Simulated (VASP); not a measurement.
# PdS2 (Fm-3m) in VASP: a series of runs, part 2 of 2

VASP 6.6.1. The steps go on from the part before.

### Step 4. Single point, r2SCAN

This run uses another cell than the first one, of 17.61 Å³/atom, 0.991 times its volume.

POSCAR

```
PdS2
1.0
    0.0000000000      2.9779924546      2.9779924546
    2.9779924546      0.0000000000      2.9779924546
    2.9779924546      2.9779924546      0.0000000000
Pd S
1 2
Direct
    0.0000000000      0.0000000000      0.0000000000
    0.2500000000      0.2500000000      0.2500000000
    0.7500000000      0.7500000000      0.7500000000
```

INCAR.step1

```
PREC     = Accurate       # precision mode
ENCUT    = 520            # plane-wave cutoff, eV
ISMEAR   = -1             # smearing method
SIGMA    = 0.02           # smearing width, eV
LREAL    = False          # projectors in reciprocal space
LASPH    = True           # aspherical terms in the spheres
NELM     = 100            # most SCF steps
NBANDS   = 18             # bands
GGA      = PE             # functional
ALGO     = Normal         # electronic algorithm
EDIFF    = 1E-4           # SCF threshold, eV
LWAVE    = True           # write WAVECAR
LCHARG   = False          # write CHGCAR
```

INCAR.step2

```
PREC     = Accurate       # precision mode
ENCUT    = 520            # plane-wave cutoff, eV
EDIFF    = 1E-6           # SCF threshold, eV
ISMEAR   = -1             # smearing method
SIGMA    = 0.02           # smearing width, eV
LREAL    = False          # projectors in reciprocal space
LASPH    = True           # aspherical terms in the spheres
NELM     = 100            # most SCF steps
ALGO     = Normal         # electronic algorithm
ISIF     = 2              # what is computed and relaxed
LWAVE    = False          # write WAVECAR
LCHARG   = True           # write CHGCAR
METAGGA  = R2SCAN         # meta-GGA
LMIXTAU  = True         
LELF     = True           # ELF
LVHAR    = True         
NBANDS   = 18             # bands
ISTART   = 1
```

KPOINTS

```
regular mesh
0
Gamma
  8 8 8
```

Potentials or basis: VASP PAW PBE potentials, release 64 (Pd, S).

On the command line:

```
cat potpaw_PBE.64/Pd/POTCAR potpaw_PBE.64/S/POTCAR > POTCAR
cp INCAR.step1 INCAR
mpirun -np 1 vasp_std > vasp.out
cp INCAR.step2 INCAR
mpirun -np 1 vasp_std > vasp.out
```

OUTCAR:

```text
PREC = Accurate
   ENCUT = 520
   EDIFF = 1E-6
   ISMEAR = -1
   LREAL = False
   LASPH = True
   NELM = 100
   ISIF = 2
   METAGGA = R2SCAN
   ISTART = 1

 ion  position               nearest neighbor table
   1  0.000  0.000  0.000-   3 2.58   3 2.58   3 2.58   2 2.58   3 2.58   2 2.58   2 2.58   2 2.58

   2  0.250  0.250  0.250-   1 2.58   1 2.58   1 2.58   1 2.58
   3  0.750  0.750  0.750-   1 2.58   1 2.58   1 2.58   1 2.58

  LATTYP: Found a face centered cubic cell.
 ALAT       =     5.9559849092
[... 697 lines left out ...]

  FORCE on cell =-STRESS in cart. coord.  units (eV):
  Direction    XX          YY          ZZ          XY          YZ          ZX
  --------------------------------------------------------------------------------------
  -------------------------------------------------------------------------------------
  Total       -0.0521652     -0.0521652     -0.0521652      0.0000000     -0.0000000      0.0000000
  in kB       -1.5823082     -1.5823082     -1.5823082      0.0000000     -0.0000000      0.0000000
  external PRESSURE =      -1.5823082 kB  Pullay stress =       0.0000000 kB

 VOLUME and BASIS-vectors are now :
 -----------------------------------------------------------------------------
  energy-cutoff  :      520.00
  volume of cell :       52.82
      direct lattice vectors                 reciprocal lattice vectors
     0.000000000  2.977992455  2.977992455    -0.167898343  0.167898343  0.167898343
     2.977992455  0.000000000  2.977992455     0.167898343 -0.167898343  0.167898343
     2.977992455  2.977992455  0.000000000     0.167898343  0.167898343 -0.167898343

 POSITION                                       TOTAL-FORCE (eV/Angst)
 -----------------------------------------------------------------------------------
      0.00000      0.00000      0.00000         0.000000      0.000000      0.000000
      1.48900      1.48900      1.48900        -0.000000     -0.000000     -0.000000
      4.46699      4.46699      4.46699         0.000000      0.000000      0.000000
 -----------------------------------------------------------------------------------
    total drift:                                0.000000     -0.000000      0.000000

  FREE ENERGIE OF THE ION-ELECTRON SYSTEM (eV)
  ---------------------------------------------------
  free  energy   TOTEN  =       -38.2062013156 eV

  energy  without entropy=      -38.1974003214  energy(sigma->0) =      -38.20180082
```

OSZICAR.step1:

```text
N       E                     dE             d eps       ncg     rms          rms(c)
DAV:   1     0.114862967696E+03    0.11486E+03   -0.10169E+04  1044   0.109E+03
DAV:   2    -0.764808029746E+01   -0.12251E+03   -0.11872E+03  1250   0.227E+02
DAV:   3    -0.133650883803E+02   -0.57170E+01   -0.56432E+01  1256   0.489E+01
DAV:   4    -0.134384061981E+02   -0.73318E-01   -0.72223E-01  1310   0.608E+00
DAV:   5    -0.134396121383E+02   -0.12059E-02   -0.12059E-02  1366   0.756E-01    0.166E+01
DAV:   6    -0.137315159764E+02   -0.29190E+00   -0.98263E+00  1114   0.277E+01    0.145E+01
DAV:   7    -0.127779136662E+02    0.95360E+00   -0.24560E+00  1096   0.175E+01    0.682E+00
DAV:   8    -0.128088940343E+02   -0.30980E-01   -0.44641E-01  1136   0.494E+00    0.241E+00
DAV:   9    -0.127700499722E+02    0.38844E-01   -0.16605E-01  1100   0.381E+00    0.511E-01
DAV:  10    -0.127706422107E+02   -0.59224E-03   -0.56512E-03  1204   0.457E-01    0.475E-01
DAV:  11    -0.127708795827E+02   -0.23737E-03   -0.29176E-03  1134   0.508E-01    0.685E-01
DAV:  12    -0.127726804637E+02   -0.18009E-02   -0.19583E-02  1072   0.103E+00    0.120E+00
DAV:  13    -0.127710661486E+02    0.16143E-02   -0.21257E-03  1100   0.415E-01    0.792E-01
DAV:  14    -0.127702485053E+02    0.81764E-03   -0.13276E-03  1090   0.252E-01    0.352E-01
DAV:  15    -0.127700866182E+02    0.16189E-03   -0.33228E-04   882   0.132E-01    0.125E-01
DAV:  16    -0.127700533183E+02    0.33300E-04   -0.21104E-04   790   0.984E-02
   1 F= -.12770053E+02 E0= -.12765893E+02  d E =-.831968E-02
```

Wall time 37 s (1 thread of Intel Xeon 6975P-C (Granite Rapids), shared host); peak memory 0.19 GiB.

What came out:

| Property | Result |
| --- | --- |
| Free energy | -38.2062 eV |
| Pressure | -0.2 GPa |
| Band gap on the k mesh | none (metal or under the smearing width) |

Caveat: the PAW data sets were made with another functional, which shifts forces and pressure a little.

### Step 5. Summary

| task | level | cell | k mesh | cutoff (eV) | gap on the mesh (eV) | pressure (GPa) |
| --- | --- | --- | --- | --- | --- | --- |
| single point | PBE | Fm-3m, 17.76 Å³/atom | 6 × 6 × 6 | 520 | none | -0.3 |
| relaxation of cell and atoms | PBE | relaxed | 6 × 6 × 6 | 600 | none | 0.0 |
| single point | r2SCAN | Fm-3m, 17.61 Å³/atom | 8 × 8 × 8 | 520 | none | -0.2 |

Alike in all rows: potentials or basis VASP PAW PBE potentials, release 64 (Pd, S); no spin polarisation; smearing fermi-dirac 0.02 eV.

Caveats: the PAW data sets were made with another functional, which shifts forces and pressure a little (some runs).

Absolute energies hang on the potentials; compare differences alone.
